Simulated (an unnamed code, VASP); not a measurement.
# Cross-check of CaSe between VASP and the unnamed code

Aim: how closely do two programs agree when they are given the same cell, functional and k mesh? The cell is taken from a series of runs on this material, whose earlier steps may have relaxed, scaled, displaced or heated it; both programs get it as it stands.

Main program and level: unnamed code; plane waves, with VASP 6.6.1 beside it; PBEsol.

### 1. Starting point

The cell holds 4 atoms: 2 Ca and 2 Se. Its edges and angles: a = 4.065 Å, b = 4.065 Å, c = 29.720 Å, α = 90.0°, β = 90.0°, γ = 90.0°. Vacuum lies along c.

Structure file:

```xyz
4
Lattice="2.8747 2.8747 0.0000 -2.8747 2.8747 0.0000 0.0000 0.0000 29.7200" Properties=species:S:1:pos:R:3
Ca    0.0000    0.0000    6.6226
Ca    0.0000    2.8747    9.3374
Se    0.0000    2.8747    6.4262
Se    0.0000    0.0000    9.5338
```

### 2. VASP: zone-centre phonons, PBEsol

Second derivatives magnify differences that forces hide, and they need a tight electronic threshold.

Lines of VASP's logs that name or quote its potential files are left out.

The input, INCAR:

```
SYSTEM = CaSe
PREC = Accurate
ENCUT = 500
EDIFF = 1E-08
NELM = 120
ISMEAR = 0
SIGMA = 0.01
LREAL = .FALSE.
ALGO = Normal
GGA = PS
NBANDS = 22
LORBIT = 11
LWAVE = .FALSE.
LCHARG = .FALSE.
ISIF = 2
IBRION = 8
LASPH = .TRUE.
GGA_COMPAT = .FALSE.
EFERMI = MIDGAP
NELMDL = -8
KPAR = 2
```

The input, POSCAR:

```
CaSe
1.0
    2.8746987859      2.8746987859      0.0000000000
   -2.8746987859      2.8746987859      0.0000000000
    0.0000000000      0.0000000000     29.7200108800
Ca Se
2 2
Direct
    0.0000000000      0.0000000000      0.2228336630
    0.5000000000      0.5000000000      0.3141782535
    0.5000000000      0.5000000000      0.2162261319
    0.0000000000      0.0000000000      0.3207857846
```

The input, KPOINTS:

```
Automatic mesh
0
Gamma
8 8 1
0 0 0
```

The projector-augmented-wave data sets are Ca_sv and Se (PBE family, release 64).

Started as:

```bash
> mpirun -np 2 vasp_std
```

Numbers of over 12 decimals in the logs are rounded to 6 here.

Log:

```text
[banner, memory and clock lines left out]
running    2 mpi-ranks, on    1 nodes
 distrk:  each k-point on    1 cores,    2 groups
 distr:  one band on    1 cores,    1 groups

 POSCAR found type information on POSCAR CaSe
 POSCAR found :  2 types and       4 ions
|                                                                             |
|               ----> ADVICE to this user running VASP <----                  |
|                                                                             |
|     You enforced a specific xc type in the INCAR file but a different       |
|     [... a line on the potential file left out ...]
|     I HOPE YOU KNOW WHAT YOU ARE DOING!                                     |
|                                                                             |

 LDA part: xc-table for (Slater+PW92), standard interpolation
 POSCAR, INCAR and KPOINTS ok, starting setup
 FFT: planning ... GRIDC
 FFT: planning ... GRID_SOFT
 FFT: planning ... GRID
 WAVECAR not read
 entering main loop
       N       E                     dE             d eps       ncg     rms          rms(c)
DAV:   1     0.218912494921E+03    0.21891E+03   -0.13303E+04   884   0.102E+03
DAV:   2     0.300727024206E+01   -0.21591E+03   -0.21009E+03   898   0.257E+02
DAV:   3    -0.189158657483E+02   -0.21923E+02   -0.21805E+02  1056   0.650E+01
DAV:   4    -0.202405186935E+02   -0.13247E+01   -0.13201E+01  1038   0.167E+01
DAV:   5    -0.202800567295E+02   -0.39538E-01   -0.39527E-01  1034   0.240E+00
DAV:   6    -0.202810489410E+02   -0.99221E-03   -0.99215E-03  1010   0.430E-01
DAV:   7    -0.202810787203E+02   -0.29779E-04   -0.29777E-04  1026   0.745E-02
DAV:   8    -0.202810804481E+02   -0.17278E-05   -0.17276E-05  1098   0.148E-02    0.622E+00
DAV:   9    -0.195709801093E+02    0.71010E+00   -0.10696E+00   792   0.449E+00    0.367E+00
DAV:  10    -0.193029855999E+02    0.26799E+00   -0.89485E-01   834   0.428E+00    0.972E-01
DAV:  11    -0.192832303516E+02    0.19755E-01   -0.10683E-01   938   0.182E+00    0.284E-01
DAV:  12    -0.192805787901E+02    0.26516E-02   -0.78554E-03  1032   0.481E-01    0.195E-01
DAV:  13    -0.192778090197E+02    0.27698E-02   -0.93605E-03   834   0.370E-01    0.927E-02
DAV:  14    -0.192773108052E+02    0.49821E-03   -0.38747E-03   848   0.205E-01    0.726E-02
[...]
DAV:  22    -0.192831733393E+02   -0.43477E-04   -0.26006E-06   718   0.413E-03    0.819E-04
DAV:  23    -0.192831963028E+02   -0.22963E-04   -0.96757E-07   702   0.239E-03    0.101E-03
DAV:  24    -0.192832083863E+02   -0.12084E-04   -0.37997E-07   684   0.176E-03    0.420E-04
DAV:  25    -0.192832097465E+02   -0.13602E-05   -0.20054E-08   704   0.553E-04    0.187E-04
DAV:  26    -0.192832104981E+02   -0.75159E-06   -0.32163E-09   598   0.274E-04    0.472E-05
DAV:  27    -0.192832107234E+02   -0.22528E-06   -0.79317E-11   590   0.162E-04    0.427E-05
DAV:  28    -0.192832107849E+02   -0.61513E-07    0.12758E-09   570   0.120E-04    0.858E-06
DAV:  29    -0.192832107933E+02   -0.84710E-08    0.18587E-09   594   0.538E-05
   1 F= -.19283211E+02 E0= -.19283211E+02  d E =0.000000E+00
 Linear response reoptimize wavefunctions to high precision
DAV:   1    -0.192832107974E+02   -0.40404E-08    0.19718E-09   582   0.309E-05
DAV:   2    -0.192832107974E+02   -0.60027E-10    0.20265E-09   600   0.190E-05
DAV:   3    -0.192832107974E+02    0.54570E-10    0.20242E-09   576   0.134E-05
 Linear response DOF=           4
 Linear response progress:
  Degree of freedom:   1/  4
       N       E                     dE             d eps       ncg     rms          rms(c)
RMM:   1    -0.448582098976E+00   -0.44858E+00    0.13443E+00  1025   0.111E+01
RMM:   2    -0.394711142662E+00    0.53871E-01   -0.14589E-01  1534   0.244E+00    0.197E-01
RMM:   3    -0.394972137986E+00   -0.26100E-03   -0.22485E-02  1898   0.733E-01    0.131E-01
RMM:   4    -0.395781324172E+00   -0.80919E-03   -0.48569E-03  2153   0.305E-01    0.678E-02
RMM:   5    -0.395767962963E+00    0.13361E-04   -0.88963E-04  2168   0.136E-01    0.149E-02
RMM:   6    -0.395839033494E+00   -0.71071E-04   -0.40615E-04  2164   0.736E-02    0.201E-02
RMM:   7    -0.395825541067E+00    0.13492E-04   -0.77095E-05  2285   0.313E-02    0.155E-02
RMM:   8    -0.395808525392E+00    0.17016E-04   -0.43687E-05  2379   0.180E-02    0.135E-02
RMM:   9    -0.395748784287E+00    0.59741E-04   -0.26224E-05  2058   0.151E-02    0.217E-03
RMM:  10    -0.395734420738E+00    0.14364E-04   -0.19272E-05  2288   0.903E-03    0.106E-03
RMM:  11    -0.395739851749E+00   -0.54310E-05   -0.15363E-05  2336   0.652E-03    0.650E-04
RMM:  12    -0.395740161359E+00   -0.30961E-06   -0.11139E-05  2327   0.531E-03    0.444E-04
RMM:  13    -0.395738740263E+00    0.14211E-05   -0.95473E-06  2261   0.467E-03    0.234E-04
RMM:  14    -0.395739827715E+00   -0.10875E-05   -0.86785E-06  2371   0.403E-03    0.120E-04
RMM:  15    -0.395740204284E+00   -0.37657E-06   -0.64614E-06  2367   0.357E-03    0.114E-04
RMM:  16    -0.395740443196E+00   -0.23891E-06   -0.60973E-06  2491   0.322E-03    0.137E-04
RMM:  17    -0.395740930064E+00   -0.48687E-06   -0.54251E-06  2012   0.301E-03    0.124E-04
 first order change of Fermi-energy  -0.10963E-03
 force on displaced ion       1 direction 1 :  -4.424   0.000   0.001
 Linear response progress:
  Degree of freedom:   2/  4
       N       E                     dE             d eps       ncg     rms          rms(c)
RMM:   1    -0.491864307483E+00   -0.49186E+00    0.10188E+00   755   0.103E+01
RMM:   2    -0.451951498345E+00    0.39913E-01   -0.11171E-01  1072   0.204E+00    0.187E-01
RMM:   3    -0.453376670487E+00   -0.14252E-02   -0.18930E-02  1262   0.626E-01    0.139E-01
RMM:   4    -0.454168711803E+00   -0.79204E-03   -0.36215E-03  1462   0.275E-01    0.522E-02
RMM:   5    -0.454320564868E+00   -0.15185E-03   -0.10705E-03  1541   0.111E-01    0.234E-02
RMM:   6    -0.454287563532E+00    0.33001E-04   -0.13407E-04  1596   0.462E-02    0.447E-03
RMM:   7    -0.454251380046E+00    0.36183E-04   -0.63586E-05  1590   0.236E-02    0.581E-03
RMM:   8    -0.454214617473E+00    0.36763E-04   -0.83706E-06  1622   0.117E-02    0.124E-03
RMM:   9    -0.454207367804E+00    0.72497E-05   -0.46932E-06  1685   0.626E-03    0.636E-04
RMM:  10    -0.454202985717E+00    0.43821E-05    0.79566E-07  1592   0.384E-03    0.491E-04
RMM:  11    -0.454197352888E+00    0.56328E-05    0.18249E-06  1614   0.298E-03    0.113E-03
RMM:  12    -0.454203672609E+00   -0.63197E-05    0.40115E-06  1602   0.251E-03    0.373E-04
RMM:  13    -0.454201961710E+00    0.17109E-05    0.37298E-06  1662   0.159E-03    0.142E-04
RMM:  14    -0.454202580646E+00   -0.61894E-06   -0.79565E-07  1611   0.131E-03    0.293E-04
[...]
RMM:  18    -0.454200922801E+00    0.28603E-07    0.12082E-06  1680   0.582E-04    0.250E-05
RMM:  19    -0.454200967872E+00   -0.45071E-07   -0.35090E-09  1665   0.499E-04    0.213E-05
RMM:  20    -0.454200958219E+00    0.96531E-08   -0.46378E-07  1728   0.436E-04    0.302E-05
RMM:  21    -0.454201034352E+00   -0.76134E-07   -0.43794E-07  1531   0.399E-04    0.212E-05
RMM:  22    -0.454201077159E+00   -0.42807E-07   -0.19218E-07  1575   0.359E-04    0.166E-05
RMM:  23    -0.454201112214E+00   -0.35055E-07   -0.95313E-07  1639   0.317E-04    0.148E-05
RMM:  24    -0.454201115971E+00   -0.37567E-08   -0.33997E-07  1647   0.286E-04    0.152E-05
RMM:  25    -0.454201139283E+00   -0.23313E-07   -0.79012E-07  1661   0.259E-04    0.159E-05
 first order change of Fermi-energy  -0.11489E+01
 force on displaced ion       1 direction 3 :   0.000   0.000  -4.153
 Linear response progress:
  Degree of freedom:   3/  4
       N       E                     dE             d eps       ncg     rms          rms(c)
RMM:   1    -0.909344626676E-01   -0.90934E-01    0.16581E-02  2081   0.111E+00
RMM:   2    -0.850070591296E-01    0.59274E-02   -0.78669E-03  1913   0.315E-01    0.711E-02
RMM:   3    -0.854527458351E-01   -0.44569E-03   -0.14795E-03  1835   0.121E-01    0.421E-02
RMM:   4    -0.859582215796E-01   -0.50548E-03   -0.45589E-04  1823   0.752E-02    0.125E-02
RMM:   5    -0.859167327206E-01    0.41489E-04   -0.12863E-04  1915   0.318E-02    0.934E-03
RMM:   6    -0.859428472275E-01   -0.26115E-04   -0.22687E-05  2082   0.127E-02    0.444E-03
RMM:   7    -0.859893137811E-01   -0.46467E-04   -0.47131E-06  1908   0.781E-03    0.189E-03
RMM:   8    -0.859892058437E-01    0.10794E-06   -0.18270E-05  2184   0.336E-03    0.777E-04
RMM:   9    -0.859935966574E-01   -0.43908E-05    0.52885E-06  2176   0.139E-03    0.352E-04
RMM:  10    -0.859937813140E-01   -0.18466E-06   -0.39969E-07  2313   0.627E-04    0.422E-05
RMM:  11    -0.859942763375E-01   -0.49502E-06    0.37127E-06  2395   0.272E-04    0.512E-05
RMM:  12    -0.859940699010E-01    0.20644E-06    0.79891E-07  2322   0.130E-04    0.528E-06
RMM:  13    -0.859940599844E-01    0.99166E-08   -0.10770E-07  2456   0.693E-05    0.538E-06
RMM:  14    -0.859940497571E-01    0.10227E-07   -0.62136E-08  2351   0.408E-05    0.174E-06
RMM:  15    -0.859940536996E-01   -0.39425E-08   -0.95449E-08  2350   0.314E-05    0.162E-06
 first order change of Fermi-energy  -0.13019E-03
 force on displaced ion       3 direction 1 :  -4.352   0.000  -0.001
 Linear response progress:
  Degree of freedom:   4/  4
       N       E                     dE             d eps       ncg     rms          rms(c)
RMM:   1    -0.112902394430E+00   -0.11290E+00    0.29858E-02  1363   0.105E+00
RMM:   2    -0.107989964948E+00    0.49124E-02   -0.67882E-03  1266   0.307E-01    0.587E-02
RMM:   3    -0.108093960931E+00   -0.10400E-03   -0.10090E-03  1251   0.113E-01    0.286E-02
RMM:   4    -0.108184102449E+00   -0.90142E-04   -0.43143E-04  1339   0.652E-02    0.148E-02
RMM:   5    -0.108117839158E+00    0.66263E-04   -0.14394E-04  1368   0.324E-02    0.869E-03
RMM:   6    -0.108109715836E+00    0.81233E-05   -0.27001E-05  1582   0.152E-02    0.361E-03
RMM:   7    -0.108113331165E+00   -0.36153E-05   -0.11017E-05  1532   0.809E-03    0.236E-03
RMM:   8    -0.108102177268E+00    0.11154E-04   -0.82327E-07  1565   0.441E-03    0.689E-04
RMM:   9    -0.108096177948E+00    0.59993E-05    0.91887E-06  1482   0.259E-03    0.456E-04
RMM:  10    -0.108095006629E+00    0.11713E-05    0.28634E-06  1696   0.130E-03    0.269E-04
RMM:  11    -0.108092426868E+00    0.25798E-05    0.35907E-06  1411   0.986E-04    0.141E-04
RMM:  12    -0.108092248484E+00    0.17838E-06    0.41920E-06  1625   0.628E-04    0.113E-04
RMM:  13    -0.108092038178E+00    0.21031E-06   -0.33481E-07  1552   0.493E-04    0.532E-05
RMM:  14    -0.108092110362E+00   -0.72184E-07    0.83116E-07  1700   0.285E-04    0.300E-05
RMM:  15    -0.108092080012E+00    0.30349E-07    0.13292E-06  1552   0.213E-04    0.152E-05
RMM:  16    -0.108092027179E+00    0.52834E-07    0.61220E-07  1631   0.136E-04    0.792E-06
RMM:  17    -0.108092006909E+00    0.20270E-07    0.28810E-07  1622   0.845E-05    0.624E-06
RMM:  18    -0.108091993696E+00    0.13213E-07    0.23842E-07  1493   0.725E-05    0.310E-06
RMM:  19    -0.108091995931E+00   -0.22350E-08    0.15070E-07  1640   0.501E-05    0.225E-06
RMM:  20    -0.108091995395E+00    0.53636E-09   -0.49532E-08  1459   0.464E-05    0.104E-06
 first order change of Fermi-energy   0.82121E+00
 force on displaced ion       3 direction 3 :   0.000  -0.000  -3.969
 Linear response finished
```

[end of part 1 of 3]

[Lines on the potential files, build, host, timing and source positions are cut from VASP's logs without a mark.]

[Logs are printed without paths, hosts, clocks, repeated set-up lines and the standing remarks that a program may print on its own settings, such as how far it seeks lower states.]

[Hosts, paths, dates, database ids (printed as entryN), source tags and the programs' standing remarks are cut or masked in the printed files.]

[VASP runs that did not converge can be left out without a line of their own.]
